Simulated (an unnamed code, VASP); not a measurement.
# Hf (Hf strained to the junction's net) in two plane-wave programs

One calculation is typed for both programs; each brings its own data sets. How far apart do they land? The structure shown is the end of the unnamed-code relaxation below.

Main program and level: unnamed code; plane waves, with VASP 6.6.1 beside it; PBE.

## (1) The structure

Symmetry: P6_3/mmc, No. 194, hexagonal system. Conventional cell: a = 3.104 Å, b = 3.104 Å, c = 5.190 Å, α = 90.00°, β = 90.00°, γ = 120.00°. Hf has 12 Hf at 3.10 to 3.15 Å nearest.

As a file:

```cif
data_structure
_symmetry_space_group_name_H-M 'P6_3/mmc'
_symmetry_Int_Tables_number 194
_cell_length_a 3.1040
_cell_length_b 3.1040
_cell_length_c 5.1900
_cell_angle_alpha 90.000
_cell_angle_beta 90.000
_cell_angle_gamma 120.000
_cell_volume 43.31
loop_
_atom_site_label
_atom_site_type_symbol
_atom_site_symmetry_multiplicity
_atom_site_Wyckoff_symbol
_atom_site_fract_x
_atom_site_fract_y
_atom_site_fract_z
_atom_site_occupancy
Hf1 Hf 2 d 0.33333 0.66667 0.75000 1
```

## (2) the unnamed code: relaxation, PBE

The unnamed code runs on its default PAW (the set named soft_2) files.

This run makes the geometry at which the two programs are then compared.

Contents of input.yaml:

```yaml
crystal:
  lattice:
    - [3.104, 0.0, 0.0]
    - [-1.552, 2.6881428533, 0.0]
    - [0.0, 0.0, 5.15605]
  atoms:
    - { symbol: Hf, position: [0.0, 0.0, 0.0] }
    - { symbol: Hf, position: [0.3333333333, 0.6666666667, 0.5] }
kpoints:
  mp_grid: { grid: [12, 12, 6] }
scf:
  occupations: { method: fermi_dirac, width: 0.1 }
  max_iter: 150
hamiltonian:
  xc: pbe
relax:
  f_tol: 0.01
  max_steps: 40
  cell: { fix: [a, b, angles] }
```

Launch:

```
> dft run input.yaml --threads 4 --pin off --max-ram 16384MiB --backend cpu --events-out ev --progress --plain --runs-dir out
```

Numbers of over 12 decimals in the logs are rounded to 6 here.

The log of the run:

```text
Engine: dft, aarch64-unknown-linux-gnu
Pseudopotentials: kind: paw
Pseudopotential: Hf, paw, valence charge 26, recommended cutoff 420 eV (normal), Hf.paw
Functional definition: PBE
  parameter kappa = 0.804
  parameter beta = 0.066725
  exchange = pbe_x(kappa = kappa, mu = beta*pi^2/3)
  correlation = pbe_c(beta = beta)
Crystal: 2 atoms, lattice volume = 43.022 Å³
Basis set: ecut = 420 eV, 833 PW (Γ), exchange–correlation on 48×48×72 points (8 copies of the dense FFT grid, shifted against one another)
Bands: 32, of which v1, the nominal top of the filled ones, is band 26 counted from 1 (25 counted from 0)
Symmetry: 24 space group operations
Space group: P63/mmc (ITA 194), of the structure as read, at distance tolerance 3.5e-5 Å
k-points: 76 of 864
Non-local potential: Hf, projectors of the file, l = 0: 3, l = 1: 2, l = 2: 2, l = 3: 3
PAW form: soft (Blöchl's): semilocal exchange-correlation on the pseudo side does not see the compensation charge
PAW one-centre angular grid: Hf, 590 points (default); XC on 64 Gauss nodes
Initial density: superposition of atomic densities (neutral atoms: chi_scale 0, normalization atom), corrected by the library's trained network
Initial wavefunctions: pseudopotential atomic-orbital guess
Functional: x = pbe(κ = 0.804, μ = 0.219515), c = pbe(β = 0.066725)
SCF iter   1: F=—  HF=-31442.690654 eV  |F-HF|=—  |Δ(HF+E_count)|=         —  Δρ=3.04e-3  dr2=1.90e-3  ethr=1.77e-3  ⟨swp⟩=4.4  Hψ=8008  notcnv=0
preconditioner: auto → Kerker (q_TF=auto, 2.816 Å⁻¹)  [metal: Δε(μ)=0.076 eV  Ē_g=17.584 eV  σ=0.100 eV  W_gap=0.19  n_scr=22 (ndim 8)  ℏωp=39.2 eV  f_vac=0.000  D(μ)=1.66/eV (n_scr^D=22)]
SCF iter   2: F=—  HF=-31442.690759 eV  |F-HF|=—  |Δ(HF+E_count)|=   1.04e-4  Δρ=1.91e-3  dr2=8.28e-4  ethr=3.66e-6  ⟨swp⟩=2.1  Hψ=3830  notcnv=0
SCF iter   3: F=—  HF=-31442.690970 eV  |F-HF|=—  |Δ(HF+E_count)|=   2.12e-4  Δρ=3.89e-4  dr2=6.18e-5  ethr=1.59e-6  ⟨swp⟩=2.0  Hψ=3808  notcnv=0
SCF iter   4: F=—  HF=-31442.690900 eV  |F-HF|=—  |Δ(HF+E_count)|=   7.05e-5  Δρ=2.19e-4  dr2=1.10e-5  ethr=1.19e-7  ⟨swp⟩=2.0  Hψ=4410  notcnv=0
SCF iter   5: F=—  HF=-31442.690928 eV  |F-HF|=—  |Δ(HF+E_count)|=   2.86e-5  Δρ=4.32e-5  dr2=3.74e-7  ethr=2.12e-8  ⟨swp⟩=2.0  Hψ=2861  notcnv=0
SCF iter   6: F=-31442.690929 eV  HF=-31442.690929 eV  |F-HF|=5.13e-10  |Δ(HF+E_count)|=   3.34e-7  Δρ=1.34e-5  dr2=4.12e-8  ethr=1.92e-10  ⟨swp⟩=5.0  Hψ=9811  notcnv=0
SCF 1 converged in 6 iterations: F = -31442.690929 eV  dr2 = 4.12e-8
  greatest PAW one-centre occupation: 0.998 electrons in one spin orbital (limit 2), on the Hf atom at site 1 (counted from 0), in its partial waves of l = 0
relax step   1: F+E_penalty+E_count = -31442.69092855 eV  Δ(F+E_penalty+E_count) = +0.000e0 eV  max|allowed force component| = 2.961e-16 eV/Å  Δτ_max = 0.0000 Å  P = +5.392 GPa  Ω = 43.022 Å³  fix = [a, b, alpha, beta, gamma]  reactions: a +7.440, b +7.440 GPa  (6 SCF iters, dr2 threshold 1.00e-7 eV, accepted)
[...]
relax step   2: F+E_penalty+E_count = -31442.69107424 eV  Δ(F+E_penalty+E_count) = -1.457e-4 eV  max|allowed force component| = 2.822e-16 eV/Å  Δτ_max = 0.0000 Å  P = +3.954 GPa  Ω = 43.540 Å³  energy of the carried Pulay correction = -1.535e-4 eV  fix = [a, b, alpha, beta, gamma]  reactions: a +6.470, b +6.470 GPa  (5 SCF iters, dr2 threshold 2.00e-7 eV, accepted)
[...]
relax step   3: F+E_penalty+E_count = -31442.69195752 eV  Δ(F+E_penalty+E_count) = -8.833e-4 eV  max|allowed force component| = 2.822e-16 eV/Å  Δτ_max = 0.0000 Å  P = +4.595 GPa  Ω = 43.305 Å³  energy of the carried Pulay correction = -8.408e-5 eV  fix = [a, b, alpha, beta, gamma]  reactions: a +6.905, b +6.905 GPa  (4 SCF iters, dr2 threshold 2.00e-7 eV, accepted)
[...]
relax step   4: F+E_penalty+E_count = -31442.69203687 eV  Δ(F+E_penalty+E_count) = -7.934e-5 eV  max|allowed force component| = 2.591e-16 eV/Å  Δτ_max = 0.0000 Å  P = +4.595 GPa  Ω = 43.305 Å³  fix = [a, b, alpha, beta, gamma]  reactions: a +6.905, b +6.905 GPa  stress off target by 2.51e-2 GPa on what of the cell is left free  SCF on the basis re-selected at this cell (its energy is not comparable with the rows above)  (7 SCF iters)
basis re-selected at this cell: Δ(F+E_penalty+E_count) = -7.934e-5 eV, ΔP = +0.000 GPa vs the last step (what re-selecting the basis moved, of the pressure what is left beyond the Pulay correction that the steps carried, after the strain that the cell walked since its last selection, with what the two solves' SCF thresholds leave and, on support functions, any second-order correction that the steps lacked; it is no m [...]
SCF converged after 7 iterations
Free energy (F): -31442.692037 eV
Harris-Foulkes:  -31442.692037 eV  (|F-HF|=7.28e-12)
Internal energy: -31442.632953 eV  (E = F + TS)
E sigma→0 (E₀):  -31442.662495 eV
Entropy (-TS):   -0.059084 eV (-29.542 meV/atom)
Fermi energy:    20.588499 eV
--- Per-component energies (eV) ---
  E_band       = 114.139409
  E_kinetic    = 851.418509
  E_local      = -9966.691295  (includes V_loc(G=0)·N_el)
  E_nonlocal   = -2488.374202
  E_hartree    = 4704.732668
  E_xc         = -601.346641
  E_vxc        = -533.875091  (∫ρ·V_xc dr)
  E_paw        = -13856.327756  (= ΣΔE_a)
  E_vpaw       = 2842.196157  (= ΣTr[D̂ρ^β])
  E_aug_tail   = -0.000002  (compensation charges beyond the density's cutoff)
  E_ewald      = -10086.044235
  E_smearing   = -0.059084  (= −TS)
  E_closure    = -0.000000  (closes the sum)
  Σ components = -31442.692037   (vs F -31442.692037, Δ=0.00e0)
--- Forces (eV/Å), atoms counted from 1 ---
  atom   1  Hf    -0.00000000    -0.00000000     0.00000000
  atom   2  Hf    -0.00000000     0.00000000    -0.00000000
  max |Σ_I F_I| component: 1.11e-16 eV/Å
--- Stress (GPa, compression-positive) ---
        6.904998       0.000000       0.000000
       -0.000000       6.904998       0.000000
        0.000000       0.000000      -0.025127
  P = ⅓ Tr σ = 4.5950 GPa (45.950 kbar)
--- Relaxed structure (3 steps of the walk, 3 accepted, 1 SCFs on fresh bases) ---
  F+E_penalty+E_count = -31442.69203687 eV   max|allowed force component| = 2.591e-16 eV/Å   (the final SCF, on the basis selected at the relaxed cell)
  cell:  # Å, volume = 43.3051 Å³
    - [3.104000, 0, 0.0]
    - [-1.552000, 2.688143, 0.0]
    - [0.0, 0.0, 5.189974]
  atoms:
    - { symbol: Hf, position: [9.251858539620026e-18, -5.0885221963063406e-17, 0.0] }
    - { symbol: Hf, position: [0.333333, 0.666667, 0.5] }
```

The job ended after 5.2 s (4 threads of Arm Neoverse V1, shared host; peak memory 0.4 GiB).

In the SCF lines HF is the Harris–Foulkes energy and dr2 the Hartree energy of the density residual, in eV; the loop may stop once dr2 is under the threshold and the program's other checks hold. Hψ counts applications of the Hamiltonian.

## (3) VASP: single point, PBE

The same cell, functional, mesh and smearing now go to VASP, with its own data sets.

Lines of VASP's logs that name or quote its potential files are left out.

Contents of INCAR:

```
SYSTEM = Hf
PREC = Accurate
ENCUT = 500
EDIFF = 1E-06
NELM = 120
ISMEAR = -1
SIGMA = 0.1
LREAL = .FALSE.
ALGO = Normal
GGA = PE
NBANDS = 16
LASPH = .TRUE.
LORBIT = 11
LWAVE = .FALSE.
LCHARG = .FALSE.
ISIF = 2
GGA_COMPAT = .FALSE.
```

Contents of POSCAR:

```
Hf
1.0
    3.1040000000      0.0000000000      0.0000000000
   -1.5520000000      2.6881428533      0.0000000000
    0.0000000000      0.0000000000      5.1899739211
Hf
2
Direct
    0.0000000000      0.0000000000      0.0000000000
    0.3333333333      0.6666666667      0.5000000000
```

Contents of KPOINTS:

```
Automatic mesh
0
Gamma
12 12 6
0 0 0
```

The projector-augmented-wave data sets are Hf_pv (PBE family, release 64).

Launch:

```
> mpirun -np 1 vasp_std
```

The log of the run:

```text
[banner, memory and clock lines left out]
running    1 mpi-ranks, on    1 nodes
 distrk:  each k-point on    1 cores,    1 groups
 distr:  one band on    1 cores,    1 groups

 POSCAR found type information on POSCAR Hf
 POSCAR found :  1 types and       2 ions
 LDA part: xc-table for (Slater+PW92), standard interpolation
 POSCAR, INCAR and KPOINTS ok, starting setup
 FFT: planning ... GRIDC
 FFT: planning ... GRID_SOFT
 FFT: planning ... GRID
 WAVECAR not read
 entering main loop
       N       E                     dE             d eps       ncg     rms          rms(c)
DAV:   1     0.478241929431E+02    0.47824E+02   -0.11031E+04  2432   0.115E+03
DAV:   2    -0.188803053267E+02   -0.66704E+02   -0.65218E+02  3272   0.251E+02
DAV:   3    -0.204713436652E+02   -0.15910E+01   -0.15815E+01  3160   0.266E+01
DAV:   4    -0.204835581081E+02   -0.12214E-01   -0.12211E-01  3168   0.288E+00
DAV:   5    -0.204837072572E+02   -0.14915E-03   -0.14914E-03  3120   0.261E-01    0.662E+01
DAV:   6    -0.199995036400E+02    0.48420E+00   -0.44658E-01  2888   0.462E+00    0.393E+01
DAV:   7    -0.198301155577E+02    0.16939E+00   -0.76126E-01  2936   0.580E+00    0.184E+00
DAV:   8    -0.198208412948E+02    0.92743E-02   -0.48371E-02  2808   0.153E+00    0.354E-01
DAV:   9    -0.198209511401E+02   -0.10985E-03   -0.10408E-03  3384   0.239E-01    0.192E-01
DAV:  10    -0.198209388240E+02    0.12316E-04   -0.50075E-05  2848   0.513E-02    0.223E-01
DAV:  11    -0.198209431025E+02   -0.42785E-05   -0.58640E-06  3064   0.189E-02    0.280E-03
DAV:  12    -0.198209430714E+02    0.31137E-07   -0.32007E-07  1728   0.420E-03
   1 F= -.19820943E+02 E0= -.19791367E+02  d E =-.591527E-01
```

OUTCAR, selected parts (step 3):

```text
ion  position               nearest neighbor table
   1  0.000  0.000  0.000-   2 3.15   2 3.15   2 3.15   2 3.15   2 3.15   2 3.15
   2  0.333  0.667  0.500-   1 3.15   1 3.15   1 3.15   1 3.15   1 3.15   1 3.15

  LATTYP: Found a hexagonal cell.
 ALAT       =     3.1040000000
 C/A-ratio  =     1.6720276808

 Subroutine GETGRP returns: Found 24 space group operations
 (whereof 12 operations were pure point group operations)

The static configuration has the point symmetry D_3h.
 The point group associated with its full space group is D_6h.

 Found     76 irreducible k-points:

   k-points           NKPTS =     76   k-points in BZ     NKDIM =     76   number of bands    NBANDS=     16

   dimension x,y,z NGX =    24 NGY =   24 NGZ =   40
   dimension x,y,z NGXF=    48 NGYF=   48 NGZF=   80

   ENCUT  =  500.0 eV  36.75 Ry    6.06 a.u.   5.66  5.66  9.46*2*pi/ulx,y,z

   NELECT =      20.0000    total number of electrons

 k-points in reciprocal lattice and weights: Automatic mesh
   0.00000000  0.00000000  0.00000000       0.001
   0.08333333  0.00000000  0.00000000       0.007
   0.16666667  0.00000000  0.00000000       0.007
   0.25000000  0.00000000  0.00000000       0.007
   0.33333333 -0.00000000  0.00000000       0.007
   0.41666667 -0.00000000  0.00000000       0.007
   0.50000000  0.00000000  0.00000000       0.003
   0.08333333  0.08333333  0.00000000       0.007
   0.16666667  0.08333333  0.00000000       0.014
[...]
0.33333333  0.25000000  0.50000000       0.014
   0.33333333  0.33333333  0.50000000       0.002

 average (electrostatic) potential at core
       1 -37.0282       2 -37.0282

 E-fermi :   5.1063

 k-point     1 :       0.0000    0.0000    0.0000
  band No.  band energies     occupation
    ...
      4     -24.9704      2.00000
      5     -24.8974      2.00000
      6     -24.8974      2.00000
      7      -2.3452      2.00000
      8       1.1908      2.00000
      9       5.4529      0.06058
     10       6.0809      0.00012
     11       6.4541      0.00000
     12       6.4541      0.00000
     13       7.1655      0.00000
    ...

 k-point     2 :       0.0833    0.0000    0.0000
  band No.  band energies     occupation
    ...
      5     -24.9510      2.00000
      6     -24.9057      2.00000
      7      -2.1172      2.00000
      8       1.4277      2.00000
      9       5.2001      0.56284
     10       5.7849      0.00226
     11       6.6006      0.00000
     12       6.6717      0.00000
     13       6.9211      0.00000
     14       7.3763      0.00000
    ...

 k-point     3 :       0.1667    0.0000    0.0000
  band No.  band energies     occupation
    ...
      6     -24.9293      2.00000
      7      -1.4712      2.00000
      8       2.0585      2.00000
      9       4.5909      1.98852
     10       5.1662      0.70905
     11       6.2597      0.00002
     12       7.1302      0.00000
     13       7.3045      0.00000
     14       7.3121      0.00000
     15       7.6222      0.00000
    ...

  Total        1.7567667      1.7567667     -0.1427899      0.0000000      0.0000000      0.0000000
  in kB       64.9958217     64.9958217     -5.2828570      0.0000000      0.0000000      0.0000000
  external PRESSURE =      41.5695955 kB  Pullay stress =       0.0000000 kB

  energy-cutoff  :      500.00
  volume of cell :       43.31
      direct lattice vectors                 reciprocal lattice vectors
     3.104000000  0.000000000  0.000000000     0.322164948  0.186002020  0.000000000
    -1.552000000  2.688142853  0.000000000     0.000000000  0.372004039  0.000000000
     0.000000000  0.000000000  5.189973921     0.000000000  0.000000000  0.192679196

 POSITION                                       TOTAL-FORCE (eV/Angst)
 -----------------------------------------------------------------------------------
      0.00000      0.00000      0.00000        -0.000000      0.000000      0.000000
     -0.00000      1.79210      2.59499         0.000000      0.000000      0.000000
 -----------------------------------------------------------------------------------
    total drift:                                0.000000     -0.000000     -0.000000

  FREE ENERGIE OF THE ION-ELECTRON SYSTEM (eV)
  ---------------------------------------------------
  free  energy   TOTEN  =       -19.8209430714 eV

  energy  without entropy=      -19.7617903659  energy(sigma->0) =      -19.79136672

 total charge
# of ion       s       p       d       tot
------------------------------------------
    1        0.401   6.397   1.595   8.393
    2        0.401   6.397   1.595   8.393
--------------------------------------------------
tot          0.802  12.795   3.189  16.786

[... 3 further parts left out ...]
```

The run ends at a pressure of 4.16 GPa.

## (4) Comparison

Known differences besides the potentials themselves: the data sets hold 52 valence electrons in the unnamed code (on its default PAW (the set named soft_2) files) and 20 in VASP; the cutoff is 420 eV in the unnamed code and 500 eV in VASP; the unnamed code's pressure holds a Pulay correction, VASP's none. Total energies have different zeros and are not compared.

The two programs side by side:

```csv
quantity,unnamed code,VASP,difference
pressure (GPa),4.59,4.16,+0.44
```

## (5) Results

* difference in pressure (single point, PBE): 0.44 GPa

**Reading.** The difference in pressure is 0.44 GPa (single point, PBE), within the 1 GPa picked in this series as the mark of a large difference. The data sets hold unlike numbers of valence electrons (52 in the unnamed code and 20 in VASP), so part of the differences may come from the potentials. How closely two codes agree says nothing of how well the functional describes the real material.

[Lines on the potential files, build, host, timing and source positions are cut from VASP's logs without a mark.]

[Logs are printed without paths, hosts, clocks, repeated set-up lines and the standing remarks that a program may print on its own settings, such as how far it seeks lower states.]

[Hosts, paths, dates, database ids (printed as entryN), source tags and the programs' standing remarks are cut or masked in the printed files.]

[VASP runs that did not converge can be left out without a line of their own.]
